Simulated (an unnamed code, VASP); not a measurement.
# Te2Pd: VASP beside the unnamed code, part 2 of 2

One calculation is typed for both programs; each brings its own data sets. How far apart do they land? The cell is taken from a series of runs on this material, whose earlier steps may have relaxed, scaled, displaced or heated it; both programs get it as it stands.

VASP 6.6.1 and the unnamed code.

So far: The structure; VASP: zone-centre phonons, PBEsol.

## Step 3: unnamed code: zone-centre phonons, PBEsol

Level of this step: the unnamed code beside VASP: Kohn-Sham DFT, plane waves, PBEsol (unnamed code).

The unnamed code runs on its PAW soft_1 files.

The same cell, functional, mesh and smearing now go to the unnamed code, which takes its cutoff from its data sets.

Input file input.yaml:

```yaml
crystal:
  lattice:
    - [3.8454332032, 0.0, 0.0]
    - [-1.9227166016, 3.3302428426, 0.0]
    - [0.0, 0.0, 30.424]
  atoms:
    - { symbol: Pd, position: [0.0, 0.0, 0.328687878] }
    - { symbol: Te, position: [0.3333333333, 0.6666666667, 0.3763169625] }
    - { symbol: Te, position: [0.6666666667, 0.3333333333, 0.2810587935] }
  periodic: [true, true, false]
kpoints:
  mp_grid: { grid: [12, 12, 1] }
hamiltonian:
  xc: pbesol
  pseudopotentials: { kind: paw, paw: { folder: soft_1 }, xc_functional: pbe }
scf:
  occupations: { method: gaussian, width: 0.02 }
output:
  eigenvalues: true
phonons:
  method: dfpt
```

Command:

```
$ dft run input.yaml --threads 4 --pin off --max-ram 16384MiB --backend cpu --events-out ev --progress --plain --runs-dir out
```

Numbers of over 12 decimals in the logs are rounded to 6 here.

The log of the run:

```text
Warning: crystal.symmetry: narrowed to the stabiliser of the run's FFT grids — unitary ops 12 → 6. A phonons.method: dfpt run fills in the rows of the dynamical matrix that it does not solve by its symmetry operations, which is exact only for operations that map its FFT grids onto themselves: filled in by any other, the frequencies could depend on the order in which like atoms are typed, or, by more than the grids' own error, on where the crystal sits among the grids' points. Excluded: 6 operations. The run can therefore solve more perturbations, solve them on more k-points, or both, and cost more. [rest of the remark cut]
Engine: dft, x86_64-unknown-linux-gnu
Pseudopotentials: kind: paw
Pseudopotential: Pd, paw, valence charge 18, recommended cutoff 420 eV (normal), soft_1/Pd.paw
Pseudopotential: Te, paw, valence charge 16, recommended cutoff 420 eV (normal), soft_1/Te.paw
Functional definition: PBEsol
  exchange = pbesol_x
  correlation = pbesol_c
Crystal: 3 atoms, lattice volume = 389.617 Å³
Basis set: ecut = 420 eV, 7565 PW (Γ), exchange–correlation on 54×54×432 points (8 copies of the dense FFT grid, shifted against one another)
Bands: 30, of which v1, the nominal top of the filled ones, is band 25 counted from 1 (24 counted from 0)
Symmetry: 12 space group operations
k-points: 43 of 144 (irreducible under 2 space group operations, time reversal used)
Non-local potential: Pd, projectors of the file, l = 0: 2, l = 1: 2, l = 2: 2, l = 3: 1
Non-local potential: Te, projectors of the file, l = 0: 2, l = 1: 2, l = 2: 2, l = 3: 1
PAW form: soft (Blöchl's): semilocal exchange-correlation on the pseudo side does not see the compensation charge
PAW frozen core: Pd, regenerated for the run's functional, and the local potential with it (the file was generated under x = pbe(κ = 0.804, μ = 0.219515), c = pbe(β = 0.066725))
PAW frozen core: Te, regenerated for the run's functional, and the local potential with it (the file was generated under x = pbe(κ = 0.804, μ = 0.219515), c = pbe(β = 0.066725))
PAW one-centre angular grid: Pd, 590 points (default); XC on 64 Gauss nodes
PAW one-centre angular grid: Te, 590 points (default); XC on 64 Gauss nodes
Initial density: superposition of atomic densities (neutral atoms: chi_scale 0, normalization atom)
Initial wavefunctions: pseudopotential atomic-orbital guess
Functional: x = pbesol(κ = 0.804, μ = 0.123457), c = pbesol(β = 0.046)
SCF iter   1: F=—  HF=-20714.080363 eV  |F-HF|=—  |Δ(HF+E_count)|=         —  Δρ=6.56e-2  dr2=2.52e1  ethr=3.10e-3  ⟨swp⟩=19.0  Hψ=10363  notcnv=0
preconditioner: auto → Resta (q_TF=auto, 1.938 Å⁻¹)  ε∞=2.2  [insulator: Δε(μ)=0.998 eV  Ē_g=7.969 eV  σ=0.020 eV  W_gap=1.00  n_scr=48 (ndim 8)  ℏωp=8.8 eV  f_vac=0.767  D(μ)=0.00/eV (n_scr^D=0)  ε∞_Penn≈2.2  vacuum switching on, ρ_ref=4.6e-3 e/Å³]
SCF iter   2: F=—  HF=-20715.881699 eV  |F-HF|=—  |Δ(HF+E_count)|=    1.80e0  Δρ=6.49e-2  dr2=2.54e1  ethr=3.10e-3  ⟨swp⟩=6.2  Hψ=4378  notcnv=0  defer=43
preconditioner: auto → LDOS  [insulator: Δε(μ)=0.046 eV  Ē_g=10.086 eV  σ=0.020 eV  W_gap=0.87  n_scr=48 (ndim 8)  ℏωp=8.8 eV  f_vac=0.770  D(μ)=4.15/eV (n_scr^D=12)  ε∞_Penn≈1.8  β→1.0]
SCF iter   3: F=—  HF=-20710.656383 eV  |F-HF|=—  |Δ(HF+E_count)|=    5.23e0  Δρ=1.07e-2  dr2=9.53e-1  ethr=3.10e-3  ⟨swp⟩=4.8  Hψ=3769  notcnv=0  defer=37
SCF iter   4: F=—  HF=-20710.501758 eV  |F-HF|=—  |Δ(HF+E_count)|=   1.55e-1  Δρ=2.19e-3  dr2=1.95e-2  ethr=1.91e-3  ⟨swp⟩=3.7  Hψ=2503  notcnv=0  defer=37
SCF iter   5: F=—  HF=-20710.496554 eV  |F-HF|=—  |Δ(HF+E_count)|=   5.20e-3  Δρ=7.38e-4  dr2=4.46e-3  ethr=3.89e-5  ⟨swp⟩=5.1  Hψ=2858  notcnv=0  defer=39
SCF iter   6: F=—  HF=-20710.496211 eV  |F-HF|=—  |Δ(HF+E_count)|=   3.43e-4  Δρ=4.74e-4  dr2=1.29e-3  ethr=8.92e-6  ⟨swp⟩=3.8  Hψ=2746  notcnv=0  defer=37
SCF iter   7: F=—  HF=-20710.496007 eV  |F-HF|=—  |Δ(HF+E_count)|=   2.04e-4  Δρ=8.25e-5  dr2=2.46e-5  ethr=2.58e-6  ⟨swp⟩=2.4  Hψ=1816  notcnv=0  defer=39
SCF iter   8: F=—  HF=-20710.496018 eV  |F-HF|=—  |Δ(HF+E_count)|=   1.06e-5  Δρ=6.40e-5  dr2=2.72e-5  ethr=4.92e-8  ⟨swp⟩=3.3  Hψ=2866  notcnv=0  defer=39
SCF iter   9: F=—  HF=-20710.496016 eV  |F-HF|=—  |Δ(HF+E_count)|=   1.95e-6  Δρ=1.24e-5  dr2=7.53e-7  ethr=4.92e-8  ⟨swp⟩=2.9  Hψ=2026  notcnv=0  defer=39
SCF iter  10: F=—  HF=-20710.496090 eV  |F-HF|=—  |Δ(HF+E_count)|=   7.45e-5  Δρ=1.24e-6  dr2=2.99e-9  ethr=1.51e-9  ⟨swp⟩=3.6  Hψ=2820  notcnv=0  defer=37
SCF iter  11: F=—  HF=-20710.496090 eV  |F-HF|=—  |Δ(HF+E_count)|=   8.48e-9  Δρ=1.79e-7  dr2=1.97e-10  ethr=5.99e-12  ⟨swp⟩=3.7  Hψ=2962  notcnv=0  defer=37
SCF iter  12: F=—  HF=-20710.496090 eV  |F-HF|=—  |Δ(HF+E_count)|=   2.08e-9  Δρ=7.90e-8  dr2=3.99e-11  ethr=1.00e-12  ⟨swp⟩=3.1  Hψ=1926  notcnv=0  defer=37
SCF iter  13: F=-20710.496090 eV  HF=-20710.496090 eV  |F-HF|=4.00e-11  |Δ(HF+E_count)|=  1.09e-10  Δρ=7.44e-9  dr2=2.96e-13  ethr=1.00e-12  ⟨swp⟩=22.0  Hψ=9194  notcnv=0
SCF 1 converged in 13 iterations: F = -20710.496090 eV  dr2 = 2.96e-13
  greatest PAW one-centre occupation: 0.999 electrons in one spin orbital (limit 2), on the Pd atom at site 0 (counted from 0), in its partial waves of l = 0
DFPT response loops at Γ: preconditioner auto → none (partly filled bands, converged f_vac=0.770); β = 0.50; Broyden in place of MSR1
SCF converged after 13 iterations
Free energy (F): -20710.496090 eV
Harris-Foulkes:  -20710.496090 eV  (|F-HF|=4.00e-11)
Internal energy: -20710.495643 eV  (E = F + TS)
E sigma→0 (E₀):  -20710.495867 eV
Entropy (-TS):   -0.000447 eV (-0.149 meV/atom)
Fermi energy:    -4.401597 eV
--- Per-component energies (eV) ---
  E_band       = -1555.724360
  E_kinetic    = 794.303023
  E_local      = -114248.463438  (includes V_loc(G=0)·N_el)
  E_nonlocal   = 507.458962
  E_hartree    = 56493.689980
  E_xc         = -381.619546
  E_vxc        = -379.685069  (∫ρ·V_xc dr)
  E_paw        = -12930.980973  (= ΣΔE_a)
  E_vpaw       = -1216.718106  (= ΣTr[D̂ρ^β])
  E_aug_tail   = 0.000386  (compensation charges beyond the density's cutoff)
  E_ewald      = 49054.063816
  E_core_change = 1.052148  (= ΣΔE_core)
  E_smearing   = -0.000447  (= −TS)
  E_closure    = 0.000000  (closes the sum)
  Σ components = -20710.496090   (vs F -20710.496090, Δ=0.00e0)
--- Band table (eV; the first three rows and the last of 43) ---
  k-point 0: bands = [... 21 lower, -6.9028, -5.6454, -4.2941, -4.2941, -2.5675, -2.5675, -0.6690 (-0.6704°), -0.4286, ... 1 higher]
  k-point 1: bands = [... 21 lower, -6.9576, -5.5251, -4.6934, -4.3953, -3.1164, -2.6718, -0.5271 (-0.5288°), -0.2924, ... 1 higher]
  k-point 2: bands = [... 21 lower, -7.1445, -5.5259, -5.2198, -4.7141, -4.0415, -2.8505, -0.2150 (-0.2170°), -0.0356, ... 1 higher]
  k-point 42: bands = [... 21 lower, -7.7056, -7.3102, -6.8631, -5.9398, -4.5260, -3.5136, 0.4507, 0.6419, ... 1 higher]
  ° read free of the cell's end (the report's vacuum.weakly_bound_levels)
--- Phonons (Γ-DFPT): 6 representative perturbations + reference, on 43 of 144 k-points (Σ response iterations 25) ---
  ASR residual: 4.189e-5 → 0.000e0 eV/Å²; symmetrization residual: 2.266e-5 eV/Å²
  The last average, over the group as it would stand without the narrowing to the FFT grids, took up to 1.134e-5 eV/Å² of the zone centre's force constants
  ASR residual per site (eV/Å²): 1.84e-5 4.19e-5 2.25e-5
  Γ frequencies (cm⁻¹): 0.00 0.00 0.00 106.27 106.27 138.63 205.84 205.84 207.91
  non-analytic LO–TO correction: not included (Born effective charges unavailable; polar crystals: no LO–TO splitting at Γ)
```

Elapsed: 37 s, on 4 threads of AMD EPYC 9R45 (Zen 5), shared host; peak memory 1.9 GiB.

In the SCF lines HF is the Harris–Foulkes energy and dr2 the Hartree energy of the density residual, in eV; the loop may stop once dr2 is under the threshold and the program's other checks hold. Hψ counts applications of the Hamiltonian.

## Step 4: Comparison

Known differences besides the potentials themselves: the unnamed code cuts the interaction across the vacuum, VASP repeats the sheet without a dipole correction; the data sets hold 50 valence electrons in the unnamed code (on its PAW soft_1 files) and 22 in VASP; the cutoff is 420 eV in the unnamed code and 500 eV in VASP; the unnamed code makes its cores anew for this functional, VASP keeps those of its PBE data sets. Total energies have different zeros and are not compared.

Both answers:

```csv
quantity,unnamed code,VASP,difference
optical mode 1 to 2 (cm⁻¹),106.3,105.7,+0.50 %
optical mode 3 (cm⁻¹),138.6,135.5,+2.30 %
optical mode 4 to 5 (cm⁻¹),205.8,205.3,+0.26 %
optical mode 6 (cm⁻¹),207.9,207.9,-0.01 %
```

Modes are paired by rising frequency, not by their patterns, so a pair may set unlike modes beside each other; they are those without the splitting of longitudinal modes. Where the cell holds vacuum, a pressure given here is an average over it and none of the material.

## Step 5: Outcome

| Item | Value |
| --- | --- |
| r.m.s. difference of the optical zone-centre modes, each program's sorted by frequency (zone-centre phonons, PBEsol) | 1.3 cm⁻¹ |
| difference in optical mode 3 (zone-centre phonons, PBEsol) | +2.3 % |

What this shows: The r.m.s. difference of the optical zone-centre modes, each program's sorted by frequency is 1.3 cm⁻¹ (zone-centre phonons, PBEsol). The data sets hold unlike numbers of valence electrons (50 in the unnamed code and 22 in VASP), so part of the differences may come from the potentials. Among the rows given in per cent, the largest difference of the zone-centre phonons, PBEsol pair is in optical mode 3, +2.3 %. How closely two codes agree says nothing of how well the functional describes the real material.

[Lines on the potential files, build, host, timing and source positions are cut from VASP's logs without a mark.]

[Logs are printed without paths, hosts, clocks, repeated set-up lines and the standing remarks that a program may print on its own settings, such as how far it seeks lower states.]

[Hosts, paths, dates, database ids (printed as entryN), source tags and the programs' standing remarks are cut or masked in the printed files.]

[VASP runs that did not converge can be left out without a line of their own.]
